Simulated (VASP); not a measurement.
FeBiO$_{3}$ (relaxed from the ilmenite structure, space group R-3): computed properties

All values below come from PBEsol GGA, VASP's PBE PAW potentials (set 64) (plane waves; VASP).

| Item | Result |
|---|---|
| space group | R-3 (148) |
| cell | a = 5.5138 Å, b = 5.5138 Å, c = 14.6044 Å, α = 90.00°, β = 90.00°, γ = 120.00° |
| volume per atom | 12.82 Å³/atom |
| band gap (over mesh and band path) | 0.22 eV |
| smallest direct gap (over mesh and band path) | 0.38 eV |
| moment per primitive cell (two Fe, parallel moments) | 10.00 μB |
| band-edge character | indirect, T-H2 at 0.55 to L |
| density | 8.11 g/cm³ |

```cif
data_Bi2Fe2O6
_chemical_formula_sum 'Bi2 O6 Fe2'
_space_group_name_H-M_alt 'P 1'
_space_group_IT_number 1
_cell_length_a 5.81661
_cell_length_b 5.81661
_cell_length_c 5.81661
_cell_angle_alpha 56.585
_cell_angle_beta 56.585
_cell_angle_gamma 56.585
loop_
_space_group_symop_operation_xyz
  'x, y, z'
loop_
_atom_site_label
_atom_site_type_symbol
_atom_site_fract_x
_atom_site_fract_y
_atom_site_fract_z
_atom_site_occupancy
Bi1 Bi 0.36595 0.36595 0.36595 1
Bi2 Bi 0.63405 0.63405 0.63405 1
O1 O 0.19070 0.55842 0.98736 1
O2 O 0.98736 0.19070 0.55842 1
O3 O 0.55842 0.98736 0.19070 1
O4 O 0.80930 0.44158 0.01264 1
O5 O 0.01264 0.80930 0.44158 1
O6 O 0.44158 0.01264 0.80930 1
Fe1 Fe 0.14700 0.14700 0.14700 1
Fe2 Fe 0.85300 0.85300 0.85300 1
```
Starting moments (μB, in the order of the record's atoms Bi Bi O O O O O O Fe Fe): 0.1 0.1 0.2 0.2 0.2 0.2 0.2 0.2 3.9 3.9.

The moments were started parallel, and other spin orders were not tried in this run. Unless said otherwise, spin-orbit coupling is left out, though it shifts the bands of the heavy elements here.

The structure was generated: FeBiO3 was put into the ilmenite type (R-3), which need not be its known phase. It was relaxed first. Symmetry was kept, so distortions that lower it aren't found.
